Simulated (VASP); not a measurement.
TcRh3:

```
Tc Rh
1.0
     3.81250    0.00000    0.00000
     0.00000    3.81250    0.00000
     0.00000    0.00000    3.81250
Tc Rh
1 3
Direct
  0.00000 0.00000 0.00000
  0.00000 0.50000 0.50000
  0.50000 0.00000 0.50000
  0.50000 0.50000 0.00000
```

The cell was built by a generator and needn't be a form met in nature.

- Program: VASP 6.6.1
- Task: relaxation of cell and atoms
- Functional: PBEsol
- Potentials or basis: VASP PAW PBE potentials, release 64 (Tc_pv, Rh_pv)
- Cutoff: 600 eV
- k mesh: 6 × 6 × 6
- Occupations: fermi-dirac, width 0.05 eV
- Spin: no spin polarisation

At the start: pressure -6.2 GPa; volume 13.85 Å³/atom.

**Question.** How do energy, volume and symmetry change on relaxing?

**Answer.** Over 3 steps the energy falls by 5.6 meV/atom and the volume is 13.57 Å³/atom (-2.0 %); space group Pm-3m (No. 221, to 0.05 Å).

The path:
| step | energy change (eV) | largest force (eV/Å) | pressure (GPa) | volume (Å³) |
| --- | --- | --- | --- | --- |
| 1 | 0.0000 | 0.0000 | -6.16 | 55.42 |
| 2 | 0.1598 | 0.0000 | 20.50 | 51.25 |
| 3 | -0.0225 | 0.0000 | -0.17 | 54.30 |

Final structure:
```
Tc Rh
1.0
     3.78665    0.00000    0.00000
     0.00000    3.78665    0.00000
     0.00000    0.00000    3.78665
Tc Rh
1 3
Cartesian
  0.0000 0.0000 0.0000
  0.0000 1.8933 1.8933
  1.8933 0.0000 1.8933
  1.8933 1.8933 0.0000
```

Caveat: the PAW data sets were made with another functional, which shifts forces and pressure a little.

Cost: the PBEsol cell relaxation behind this (4 atoms in its input) needed 2.6 min on one MPI rank of AMD EPYC 7R43 (Zen 3). Launch command: `mpirun -np 1 vasp_std > vasp.out`. The host was shared with other jobs, which can slow a run.
